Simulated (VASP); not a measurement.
Level of theory: PBE GGA with D3 dispersion (zero damping), VASP's PBE PAW potentials (set 64) (plane waves; VASP 6.6.1).

VASP input:

### POSCAR
```
InSb
3.2540480
  0.0000000000   1.0000000888   1.0000000888
  1.0000000888   0.0000000000   1.0000000888
  1.0000000888   1.0000000888   0.0000000000
In Sb
1 1
Cartesian
  1.0000000888   0.0000000000   1.0000000888
  0.5000000444   0.5000000444   0.5000000444
```

**INCAR**
```
LASPH = .TRUE.   # aspherical one-centre terms
LWAVE = .FALSE.
SIGMA = 0.1
PREC = Accurate
ENCUT = 520
SYSTEM = InSb
LREAL = .FALSE.   # projection in real space or not
NELM = 100
ISIF = 2   # forces and stress, cell fixed
LMAXMIX = 4   # l cut-off of mixed one-centre charges
GGA = PE
LCHARG = .FALSE.
IVDW = 11   # D3, zero damping
EDIFF = 1E-7   # SCF stop (eV)
ISMEAR = 1   # Methfessel-Paxton
ALGO = Normal
```

**KPOINTS**
```
Automatic mesh
0
Gamma
10 10 10
0 0 0
```

POTCAR, in this order: In_d Sb (PBE.64 set). Program: vasp_std.

The run wrote:

OSZICAR:
```
       N       E                     dE             d eps       ncg     rms          rms(c)
DAV:   1     0.109886734092E+03    0.10989E+03   -0.80843E+03  1222   0.138E+03
DAV:   2     0.273801749618E+00   -0.10961E+03   -0.10729E+03  1297   0.306E+02
DAV:   3    -0.682788206951E+01   -0.71017E+01   -0.70666E+01  1577   0.853E+01
DAV:   4    -0.702142981243E+01   -0.19355E+00   -0.19348E+00  1497   0.163E+01
DAV:   5    -0.702975406963E+01   -0.83243E-02   -0.83241E-02  1740   0.278E+00    0.409E+00
DAV:   6    -0.693368252411E+01    0.96072E-01   -0.17875E-01  1644   0.727E+00    0.238E+00
DAV:   7    -0.692052867470E+01    0.13154E-01   -0.75206E-02  1586   0.297E+00    0.636E-01
DAV:   8    -0.692152256940E+01   -0.99389E-03   -0.79625E-03  1552   0.122E+00    0.264E-01
DAV:   9    -0.692213739405E+01   -0.61482E-03   -0.91267E-04  1390   0.293E-01    0.799E-02
DAV:  10    -0.692221415984E+01   -0.76766E-04   -0.64519E-05  1515   0.655E-02    0.345E-02
DAV:  11    -0.692225682028E+01   -0.42660E-04   -0.76884E-05  1292   0.680E-02    0.196E-02
DAV:  12    -0.692225767264E+01   -0.85236E-06   -0.11813E-06  1519   0.871E-03    0.469E-03
DAV:  13    -0.692225809271E+01   -0.42007E-06   -0.17658E-06  1307   0.109E-02    0.249E-03
DAV:  14    -0.692225806704E+01    0.25670E-07   -0.26350E-08  1151   0.127E-03
   1 F= -.73814912E+01 E0= -.73815793E+01  d E =0.264082E-03
```

**OUTCAR**
```
------------------------ aborting loop because EDIFF is reached ----------------------------------------
 Edisp (eV)   -0.45923
  FORCE on cell =-STRESS in cart. coord.  units (eV):
  Direction    XX          YY          ZZ          XY          YZ          ZX
  --------------------------------------------------------------------------------------
  Total       0.58875     0.58875     0.58875     0.00000     0.00000    -0.00000
  in kB      13.68791    13.68791    13.68791     0.00000     0.00000    -0.00000
  external pressure =       13.69 kB  Pullay stress =        0.00 kB
  volume of cell :       68.91
      direct lattice vectors                 reciprocal lattice vectors
     0.000000000  3.254048289  3.254048289    -0.153654757  0.153654757  0.153654757
     3.254048289  0.000000000  3.254048289     0.153654757 -0.153654757  0.153654757
     3.254048289  3.254048289  0.000000000     0.153654757  0.153654757 -0.153654757
  FREE ENERGIE OF THE ION-ELECTRON SYSTEM (eV)
  ---------------------------------------------------
  free  energy   TOTEN  =        -7.3814912426 eV

  energy  without entropy=       -7.3817553245  energy(sigma->0) =       -7.38157927
```
(Selected blocks of OUTCAR.)

OUTCAR:
```
 val. band max:        4.8272592510   @ k =   0.1000   0.0000   0.0000

 cond. band min:       4.9640238065   @ k =   0.0000   0.0000   0.0000


 Fermi energy:         4.9460896411

 k-point     1 :       0.0000    0.0000    0.0000
  band No.  band energies     occupation
      1      -9.6132      2.00000
      2      -9.6132      2.00000
      3      -9.6132      2.00000
      4      -9.5317      2.00000
      5      -9.5317      2.00000
      6      -5.6689      2.00000
      7       4.6976      2.00247
      8       4.9640      0.70180
      9       4.9640      0.70180
     10       4.9640      0.70180
     11       7.9260      0.00000
     12       7.9260      0.00000
     13       7.9260      0.00000

 k-point     2 :       0.1000    0.0000    0.0000
  band No.  band energies     occupation
      1      -9.6175      2.00000
      2      -9.6112      2.00000
      3      -9.6112      2.00000
      4      -9.5319      2.00000
      5      -9.5319      2.00000
      6      -5.5796      2.00000
      7       3.4562      2.00000
      8       4.8273      2.07049
      9       4.8273      2.07049
     10       5.7594     -0.00000
     11       8.1169      0.00000
     12       8.1169      0.00000
     13       8.1317      0.00000

 k-point     3 :       0.2000    0.0000    0.0000
  band No.  band energies     occupation
      1      -9.6288      2.00000
      2      -9.6061      2.00000
      3      -9.6061      2.00000
      4      -9.5320      2.00000
      5      -9.5320      2.00000
      6      -5.3221      2.00000
      7       2.0371      2.00000
      8       4.5322      2.00000
      9       4.5322      2.00000
     10       5.8881     -0.00000
     11       8.4985      0.00000
     12       8.4985      0.00000
     13       9.0293      0.00000

 k-point     4 :       0.3000    0.0000    0.0000
  band No.  band energies     occupation
      1      -9.6426      2.00000
      2      -9.6005      2.00000
      3      -9.6005      2.00000
...
```

Unless said otherwise, spin-orbit coupling is left out, though it shifts the bands of the heavy elements here.

The compound is InSb in the zinc blende structure. This cell is one point of a volume scan, at 0.97 of the reference volume. At this level it has no gap, though InSb is a semiconductor: the threefold level at Γ is partly filled, and the s-like level lies below it. The valence and conduction band edges printed above therefore don't enclose a real gap.
